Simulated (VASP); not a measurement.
Given:

```
CELL_PARAMETERS angstrom
      2.26660     1.30862     7.08014
     -2.26660     1.30862     7.08014
      0.00000    -2.61724     7.08014
ATOMIC_POSITIONS crystal
  Pb 0.00000 0.00000 0.00000
  I  0.24534 0.24534 0.24534
  I  0.75466 0.75466 0.75466
```

Calculation: PBEsol GGA, VASP's PBE PAW potentials (set 64) (plane waves; VASP 6.6.1). Numerical set-up: 400 eV cut-off, Gaussian smearing of 0.050 eV, potentials Pb_d I.

Unless said otherwise, spin-orbit coupling is left out, though it shifts the bands of the heavy elements here.

**Question.** Predict the band gap (along the path) with the smallest direct gap where there is one.

**Answer.** 
```
Quantity                               Result
------------------------------------  -------
band gap (along the path)             2.14 eV
smallest direct gap (along the path)  2.14 eV
```

The absolute energy has meaning only against runs of the same code, potentials and settings.

The structure comes from a measured PbI2 entry (R-3m) of the Crystallography Open Database, whose conditions weren't checked. It was relaxed first.
